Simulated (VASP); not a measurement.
# RbPd (F-43m) in VASP: reference runs

How does RbPd come out in PBE? The cell is run as given and disturbed.

All numbers are computed with VASP 6.6.1; they aren't measurements. Logs are shortened: lines on timing, memory, paths and dates and some standing lists are left out, and cuts for length are marked.

**1. Starting point**

It takes space group F-43m (No. 216, cubic). Conventional cell: a = 7.269 Å, b = 7.269 Å, c = 7.269 Å, α = 90.00°, β = 90.00°, γ = 90.00°. Rb (site symmetry -43m) is surrounded by 4 Pd at 3.15 Å. Pd (site symmetry -43m) is surrounded by 4 Rb at 3.15 Å.

The cell was built by a generator and needn't be a form met in nature.

**2. Single point, PBE**

Contents of INCAR:

```
SYSTEM = RbPd
ALGO     = Normal         ! electronic algorithm
EDIFF    = 1E-7           ! SCF threshold, eV
ENCUT    = 520            ! plane-wave cutoff, eV
GGA      = PE             ! functional
ISIF     = 2              ! what is computed and relaxed
ISMEAR   = -1             ! smearing method
LASPH    = .True.         ! aspherical terms in the spheres
LCHARG   = .True.         ! write CHGCAR
LELF     = .True.         ! ELF
LREAL    = .False.        ! projectors in reciprocal space
LVHAR    = .True.       
LWAVE    = .False.        ! write WAVECAR
NBANDS   = 16             ! bands
NELM     = 60             ! most SCF steps
PREC     = Accurate       ! precision mode
SIGMA    = 0.05           ! smearing width, eV
```

Contents of KPOINTS:

```
k-points
0
Gamma
  6 6 6
  0 0 0
```

Contents of POSCAR:

```
RbPd
1.0
    0.0000000000      3.6347500000      3.6347500000
    3.6347500000      0.0000000000      3.6347500000
    3.6347500000      3.6347500000      0.0000000000
Rb Pd
1 1
Direct
    0.0000000000      0.0000000000      0.0000000000
    0.7500000000      0.7500000000      0.7500000000
```

Potentials or basis: VASP PAW PBE potentials, release 64 (Rb_sv, Pd).

Run with:

```sh
$ cat potpaw_PBE.64/Rb_sv/POTCAR potpaw_PBE.64/Pd/POTCAR > POTCAR
$ mpirun -np 1 vasp_std > vasp.out
```

OUTCAR:

```text
SYSTEM = RbPd
   EDIFF = 1E-7
   ENCUT = 520
   GGA = PE
   ISIF = 2
   ISMEAR = -1
   LASPH = .True.
   LREAL = .False.
   NELM = 60
   PREC = Accurate

 ion  position               nearest neighbor table
   1  0.000  0.000  0.000-   2 3.15   2 3.15   2 3.15   2 3.15
   2  0.750  0.750  0.750-   1 3.15   1 3.15   1 3.15   1 3.15

  LATTYP: Found a face centered cubic cell.
 ALAT       =     7.2695000000

  Lattice vectors:

 A1 = (   0.0000000000,   3.6347500000,   3.6347500000)
 A2 = (   3.6347500000,   0.0000000000,   3.6347500000)
 A3 = (   3.6347500000,   3.6347500000,   0.0000000000)

Analysis of symmetry for initial positions (statically):
=====================================================================
 Subroutine PRICEL returns:
 Original cell was already a primitive cell.

 Routine SETGRP: Setting up the symmetry group for a
 face centered cubic supercell.

 Subroutine GETGRP returns: Found 24 space group operations
 (whereof 24 operations were pure point group operations)
 out of a pool of 48 trial point group operations.

The static configuration has the point symmetry T_d .

Analysis of symmetry for dynamics (positions and initial velocities):
=====================================================================
 Subroutine PRICEL returns:
 Original cell was already a primitive cell.

 Routine SETGRP: Setting up the symmetry group for a
 face centered cubic supercell.

 Subroutine GETGRP returns: Found 24 space group operations
 (whereof 24 operations were pure point group operations)
 out of a pool of 48 trial point group operations.

The dynamic configuration has the point symmetry T_d .

 Subroutine INISYM returns: Found 24 space group operations
 (whereof 24 operations are pure point group operations),
 and found     1 'primitive' translations

----------------------------------------------------------------------------------------

                                     Primitive cell

  volume of cell :      96.0403

  direct lattice vectors                    reciprocal lattice vectors
     0.000000000  3.634750000  3.634750000    -0.137561043  0.137561043  0.137561043
     3.634750000  0.000000000  3.634750000     0.137561043 -0.137561043  0.137561043
     3.634750000  3.634750000  0.000000000     0.137561043  0.137561043 -0.137561043

  length of vectors
     5.140312746  5.140312746  5.140312746     0.238262715  0.238262715  0.238262715

  position of ions in fractional coordinates (direct lattice)
     0.000000000  0.000000000  0.000000000
     0.750000000  0.750000000  0.750000000

  ion indices of the primitive-cell ions
   primitive index   ion index
                 1           1
                 2           2

----------------------------------------------------------------------------------------

 KPOINTS: k-points

Automatic generation of k-mesh.
 Grid dimensions read from file:
 generate k-points for:    6    6    6

 Generating k-lattice:

  Cartesian coordinates                     Fractional coordinates (reciprocal lattice)
    -0.022926840  0.022926840  0.022926840     0.166666667  0.000000000  0.000000000
     0.022926840 -0.022926840  0.022926840     0.000000000  0.166666667  0.000000000
     0.022926840  0.022926840 -0.022926840     0.000000000  0.000000000  0.166666667

  Length of vectors
     0.039710453  0.039710453  0.039710453

  Shift w.r.t. Gamma in fractional coordinates (k-lattice)
     0.000000000  0.000000000  0.000000000

 Subroutine IBZKPT returns following result:
 ===========================================

 Found     16 irreducible k-points:

 Following reciprocal coordinates:
            Coordinates               Weight
  0.000000  0.000000  0.000000      1.000000
  0.166667  0.000000  0.000000      8.000000
  0.333333  0.000000  0.000000      8.000000
  0.500000  0.000000  0.000000      4.000000
  0.166667  0.166667  0.000000      6.000000
  0.333333  0.166667  0.000000     24.000000
[... 8 lines left out ...]
 -0.333333  0.333333  0.166667     24.000000
 -0.333333  0.500000  0.166667     12.000000
   k-points           NKPTS =     16   k-points in BZ     NKDIM =     16   number of bands    NBANDS=     16
   number of dos      NEDOS =    301   number of ions     NIONS =      2
   total plane-waves  NPLWV =  64000
   dimension x,y,z NGX =    40 NGY =   40 NGZ =   40
   dimension x,y,z NGXF=    80 NGYF=   80 NGZF=   80
   ions per type =               1   1
   NGX,Y,Z   is equivalent  to a cutoff of  12.94, 12.94, 12.94 a.u.
   NGXF,Y,Z  is equivalent  to a cutoff of  25.87, 25.87, 25.87 a.u.
 SYSTEM =  RbPd
   PREC   = accura    normal or accurate (medium, high low for compatibility)
   ISTART =      0    job   : 0-new  1-cont  2-samecut
   ICHARG =      2    charge: 1-file 2-atom 10-const
   ISPIN  =      1    spin polarized calculation?
   LNONCOLLINEAR =      F non collinear calculations
   LSORBIT =      F    spin-orbit coupling
   LASPH  =      T    aspherical Exc in radial PAW
   ENCUT  =  520.0 eV  38.22 Ry    6.18 a.u.   9.56  9.56  9.56*2*pi/ulx,y,z
   NELM   =     60;   NELMIN=  2; NELMDL= -5     # of ELM steps
   EDIFF  = 0.1E-06   stopping-criterion for ELM
   LREAL  =      F    real-space projection
   EDIFFG = 0.1E-05   stopping-criterion for IOM
   NSW    =      0    number of steps for IOM
   IBRION =     -1    ionic relax: 0-MD 1-quasi-New 2-CG
   NFREE  =      0    steps in history (QN), initial steepest desc. (CG)
   ISIF   =      2    stress and relaxation
   ISYM   =      2    0-nonsym 1-usesym 2-fastsym
   POTIM  = 0.5000    time-step for ionic-motion
   TEBEG  =    0.0;   TEEND  =   0.0 temperature during run
   PSTRESS=    0.0 pullay stress
   NELECT =      19.0000    total number of electrons
   NUPDOWN=      -1.0000    fix difference up-down
   EMIN   =  10.00;   EMAX   =-10.00  energy-range for DOS
   EFERMI =   0.00;   METHOD = LEGACY
   ISMEAR =    -1;   SIGMA  =   0.05  broadening in eV -4-tet -1-fermi 0-gaus
   EFERMI_NEDOS =   21; number of points for ismear=-14 and -15
   IALGO  =     38    algorithm
   IMIX   =      4    mixing-type and parameters
     AMIX     =   0.40;   BMIX     =  1.00
     AMIX_MAG =   1.60;   BMIX_MAG =  1.00
  volume/ion in A,a.u.               =      48.02       324.06
  Fermi-wavevector in a.u.,A,eV,Ry     =   0.953912  1.802632 12.380587  0.909947
  Thomas-Fermi vector in A             =   2.082610
   LORBIT       =      0    0 simple, 1 ext, 2 COOP (PROOUT), +10 PAW based schemes
   GGA     = PE    functional components
   LHFCALC =     F    Hartree Fock is set to
   AEXX    =    0.0000 exact exchange contribution
   IVDW    =     0    specifies the selected vdW correction
   LEPSILON=     F    determine dielectric tensor
   LRPA    =     F    only Hartree local field effects (RPA)
 non-spin polarized calculation
  energy-cutoff  :      520.00
  volume of cell :       96.04
 maximum number of plane-waves:      2637
 NGX is ok and might be reduce to    40
   NGX = 19   NGY = 19   NGZ = 19

 number of electron      19.0000001 magnetization

 Free energy of the ion-electron system (eV)
  ---------------------------------------------------
  ext. energy  EPLUGINS =         0.00000000
  ---------------------------------------------------
  free energy    TOTEN  =        -4.54408907 eV

  energy without entropy =       -4.52740386  energy(sigma->0) =       -4.53574647

 E-fermi :   0.2194     XC(G=0):  -6.8211

 val. band max:        0.2062969973   @ k =   0.5000   0.0000   0.0000
 cond. band min:       0.3039319262   @ k =   0.5000   0.1667   0.0000
 fundamental gap:      0.0976349289
 Fermi energy:         0.2193549478

 k-point     1 :       0.0000    0.0000    0.0000
  band No.  band energies     occupation
      1     -26.8530      2.00000
      2     -10.9809      2.00000
      3     -10.9809      2.00000
      4     -10.9809      2.00000
      5      -1.5004      2.00000
      6      -0.7039      2.00000
[... 8 lines left out ...]
     15       7.1457      0.00000
     16       7.1457      0.00000

 k-point     2 :       0.1667    0.0000    0.0000
  band No.  band energies     occupation
      1     -26.8521      2.00000
      2     -11.0037      2.00000
      3     -10.9828      2.00000
      4     -10.9828      2.00000
      5      -1.2215      2.00000
      6      -0.7156      2.00000
[... 8 lines left out ...]
     15       6.8367      0.00000
     16       7.6439      0.00000

 k-point     3 :       0.3333    0.0000    0.0000
  band No.  band energies     occupation
      1     -26.8502      2.00000
      2     -11.0481      2.00000
      3     -10.9868      2.00000
      4     -10.9868      2.00000
      5      -0.7897      2.00000
      6      -0.7066      2.00000
[... 8 lines left out ...]
     15       6.8948      0.00000
     16       7.1535      0.00000

 k-point     4 :       0.5000    0.0000    0.0000
  band No.  band energies     occupation
      1     -26.8492      2.00000
      2     -11.0697      2.00000
      3     -10.9888      2.00000
      4     -10.9888      2.00000
      5      -0.7876      2.00000
      6      -0.6789      2.00000
[... 8 lines left out ...]
     15       7.2907      0.00000
     16       7.5378      0.00000

 k-point     5 :       0.1667    0.1667    0.0000
  band No.  band energies     occupation
      1     -26.8518      2.00000
      2     -11.0050      2.00000
      3     -10.9866      2.00000
      4     -10.9866      2.00000
      5      -1.1205      2.00000
      6      -0.7654      2.00000
[... 8 lines left out ...]
     15       7.1961      0.00000
     16       8.3167      0.00000

 k-point     6 :       0.3333    0.1667    0.0000
  band No.  band energies     occupation
      1     -26.8502      2.00000
      2     -11.0370      2.00000
      3     -10.9931      2.00000
      4     -10.9914      2.00000
      5      -0.7960      2.00000
      6      -0.7151      2.00000
[... 8 lines left out ...]
     15       7.2341      0.00000
     16       7.9172      0.00000
[... 115 lines left out ...]
 k-point    13 :       0.5000    0.5000    0.0000
  band No.  band energies     occupation
      1     -26.8480      2.00000
      2     -11.0722      2.00000
      3     -11.0036      2.00000
      4     -11.0036      2.00000
      5      -0.8199      2.00000
      6      -0.7852      2.00000
[... 8 lines left out ...]
     15       6.8853      0.00000
     16       7.3816      0.00000

 k-point    14 :       0.5000    0.3333    0.1667
  band No.  band energies     occupation
      1     -26.8489      2.00000
      2     -11.0491      2.00000
      3     -11.0115      2.00000
      4     -10.9948      2.00000
      5      -0.7964      2.00000
      6      -0.7361      2.00000
[... 8 lines left out ...]
     15       7.0937      0.00000
     16       7.6299      0.00000

 k-point    15 :      -0.3333    0.3333    0.1667
  band No.  band energies     occupation
      1     -26.8483      2.00000
      2     -11.0502      2.00000
      3     -11.0237      2.00000
      4     -10.9982      2.00000
      5      -0.7955      2.00000
      6      -0.7658      2.00000
[... 8 lines left out ...]
     15       7.1279      0.00000
     16       7.5901      0.00000

 k-point    16 :      -0.3333    0.5000    0.1667
  band No.  band energies     occupation
      1     -26.8480      2.00000
      2     -11.0564      2.00000
      3     -11.0196      2.00000
      4     -11.0041      2.00000
      5      -0.8055      2.00000
      6      -0.7957      2.00000
[... 8 lines left out ...]
     15       7.2650      0.00000
     16       7.5390      0.00000

------------------------ aborting loop because EDIFF is reached ----------------------------------------

  FORCE on cell =-STRESS in cart. coord.  units (eV):
  Direction    XX          YY          ZZ          XY          YZ          ZX
  --------------------------------------------------------------------------------------
  -------------------------------------------------------------------------------------
  Total        0.0531862      0.0531862      0.0531862      0.0000000      0.0000000      0.0000000
  in kB        0.8872704      0.8872704      0.8872704      0.0000000      0.0000000      0.0000000
  external PRESSURE =       0.8872704 kB  Pullay stress =       0.0000000 kB

 VOLUME and BASIS-vectors are now :
 -----------------------------------------------------------------------------
  energy-cutoff  :      520.00
  volume of cell :       96.04
      direct lattice vectors                 reciprocal lattice vectors
     0.000000000  3.634750000  3.634750000    -0.137561043  0.137561043  0.137561043
     3.634750000  0.000000000  3.634750000     0.137561043 -0.137561043  0.137561043
     3.634750000  3.634750000  0.000000000     0.137561043  0.137561043 -0.137561043

 POSITION                                       TOTAL-FORCE (eV/Angst)
 -----------------------------------------------------------------------------------
      0.00000      0.00000      0.00000        -0.000000      0.000000      0.000000
      5.45212      5.45212      5.45212         0.000000     -0.000000     -0.000000
 -----------------------------------------------------------------------------------
    total drift:                                0.000000      0.000000      0.000000

  FREE ENERGIE OF THE ION-ELECTRON SYSTEM (eV)
  ---------------------------------------------------
  free  energy   TOTEN  =        -4.5440890742 eV

  energy  without entropy=       -4.5274038595  energy(sigma->0) =       -4.53574647
```

Run time: 33 s. Hardware: 1 thread of AMD EPYC 7R43 (Zen 3), shared host; peak memory 0.2 GiB.

What came out:

```
Free energy            : -4.5441 eV
Pressure               : 0.1 GPa
Band gap on the k mesh : none (metal or under the smearing width)
```

**3. Single point, PBE (atoms moved at random, drawn with an rms of 0.05 Å)**

Contents of INCAR:

```
PREC = Accurate
ENCUT = 520
EDIFF = 1E-7
ISMEAR = -1
SIGMA = 0.05
LREAL = False
LASPH = True
NELM = 100
ALGO = Normal
ISIF = 2
LWAVE = False
LCHARG = True
GGA = PE
LELF = True
LVHAR = True
NBANDS = 16
```

Contents of KPOINTS:

```
regular mesh
0
Gamma
  6 6 6
```

Contents of POSCAR:

```
RbPd
1.0
    0.0000000000      3.6347500000      3.6347500000
    3.6347500000      0.0000000000      3.6347500000
    3.6347500000      3.6347500000      0.0000000000
Rb Pd
1 1
Direct
   -0.0053300000     -0.0001560000     -0.0091840000
    0.7468310000      0.7481500000      0.7524360000
```

Potentials or basis: VASP PAW PBE potentials, release 64 (Rb_sv, Pd).

Run with:

```sh
$ cat potpaw_PBE.64/Rb_sv/POTCAR potpaw_PBE.64/Pd/POTCAR > POTCAR
$ mpirun -np 1 vasp_std > vasp.out
```

Wall time 3.2 min (1 thread of AMD EPYC 7R43 (Zen 3), shared host); peak memory 0.32 GiB.

It converged, with:

| Item | Value |
| --- | --- |
| Free energy | -4.5428 eV |
| Pressure | 0.1 GPa |
| Largest force | 0.041 eV/Å |
| Band gap on the k mesh | none (metal or under the smearing width) |

Forces on the atoms (eV/Å):
```
Rb   0.024  0.033  0.005
Pd  -0.024 -0.033 -0.005
```

Stress tensor (GPa, compression positive):
```
0.09 0.01 0.14
0.01 0.09 0.10
0.14 0.10 0.10
```

Levels at points of the mesh, in eV from the Fermi level:
```
           k point  band 6  band 7  band 8  band 9  band 10  band 11  band 12  band 13  band 14  band 15
(0.00, 0.00, 0.00)   -0.93   -0.92   -0.80   -0.79    -0.78     4.08     4.09     4.10     6.82     6.92
(0.50, 0.00, 0.00)   -0.91   -0.89   -0.82   -0.81    -0.01     1.62     4.23     4.34     6.73     7.06
(0.00, 0.50, 0.00)   -0.91   -0.89   -0.82   -0.82    -0.01     1.62     4.24     4.35     6.73     7.06
(0.00, 0.00, 0.50)   -0.90   -0.90   -0.81   -0.80    -0.02     1.62     4.24     4.30     6.73     7.06
(0.50, 0.50, 0.50)   -0.90   -0.90   -0.83   -0.83     0.00     1.63     4.28     4.35     6.72     7.08
(0.50, 0.50, 0.00)   -1.01   -0.83   -0.82   -0.79     0.67     1.60     3.95     4.68     4.68     6.66
(0.00, 0.50, 0.50)   -1.01   -0.83   -0.82   -0.80     0.67     1.60     3.95     4.67     4.69     6.66
(0.50, 0.00, 0.50)   -1.01   -0.82   -0.82   -0.80     0.67     1.60     3.95     4.67     4.69     6.66
```
